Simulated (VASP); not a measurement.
# C₃O₂: screened Coulomb integrals of an active space by constrained RPA

C₃O₂, molecule in box, 5 atoms in the cell.

| Functional | Screened Coulomb integral, mean over all pairs of target states (eV) | Bare Coulomb integral, mean over all pairs (eV) | Time (s) |
|---|---|---|---|
| LDA | 7.51 | 9.26 | 406 |
| PBE | 7.51 | 9.26 | 428 |
| r2SCAN | 7.65 | 9.27 | 288 |
| HSE06 | 7.65 | 9.23 | 360 |

Limits: states of equal energy are mixed arbitrarily, so only means over all pairs are fixed, not single integrals; the molecule sits in a small periodic box, and no larger one was tried.

## Input of the first row

INCAR.step1:
```
SYSTEM = C3O2
ENCUT = 420
PREC = Accurate
ISMEAR = -1
SIGMA = 0.02
LASPH = .TRUE.
EDIFF = 1E-7
GGA = CA
ALGO = Normal
NELM = 150
LWAVE = .TRUE.
LCHARG = .FALSE.
```

INCAR.step2, as INCAR.step1 but for:
```
- ALGO = Normal
- NELM = 150
+ ALGO = Exact
+ NELM = 1
+ NBANDS = 132
+ LOPTICS = .TRUE.
```

INCAR.step3:
```
SYSTEM = C3O2
ENCUT = 420
PREC = Accurate
ISMEAR = -1
SIGMA = 0.02
LASPH = .TRUE.
GGA = CA
ALGO = CRPA
NBANDS = 132
ENCUTGW = 90
PRECFOCK = Fast
LOCALIZED_BASIS = BLOCH
LWAVE = .FALSE.
LCHARG = .FALSE.
NCRPA_BANDS = 11 12 13 14
NTARGET_STATES = 11 12 13 14
```

KPOINTS:
```
k-points
0
Gamma
  1 1 1
```

POSCAR:
```
C3O2
1.0
    5.6000000000      0.0000000000      0.0000000000
    0.0000000000      9.1000000000      0.0000000000
    0.0000000000      0.0000000000      7.5200000000
O C
2 3
Direct
    0.5533303600      0.2744890200      0.6677260700
    0.4466696400      0.7255109800      0.3322739300
    0.5277767900      0.3818296800      0.5878989400
    0.4996160700      0.4999835200      0.5000398900
    0.4719017900      0.6181483500      0.4121276600
```

Commands (each step's output is kept before the next begins):
```
cat potpaw_LDA.64/O_GW/POTCAR potpaw_LDA.64/C_GW/POTCAR > POTCAR
cp INCAR.step1 INCAR
mpirun -np 4 vasp_std > vasp.out
cp INCAR.step2 INCAR
mpirun -np 4 vasp_std > vasp.out
cp INCAR.step3 INCAR
mpirun -np 4 vasp_std > vasp.out
```

Changes of the last row against the first:
```
(all steps)
- GGA = CA
+ GGA = PE
+ LHFCALC = True
+ HFSCREEN = 0.2
- cat potpaw_LDA.64/O_GW/POTCAR potpaw_LDA.64/C_GW/POTCAR > POTCAR
+ cat potpaw_PBE.64/O_GW/POTCAR potpaw_PBE.64/C_GW/POTCAR > POTCAR
```

VASP 6.6.1 took 406 s on 4 cores (Intel Xeon 6975P-C (Granite Rapids)), a shared host.
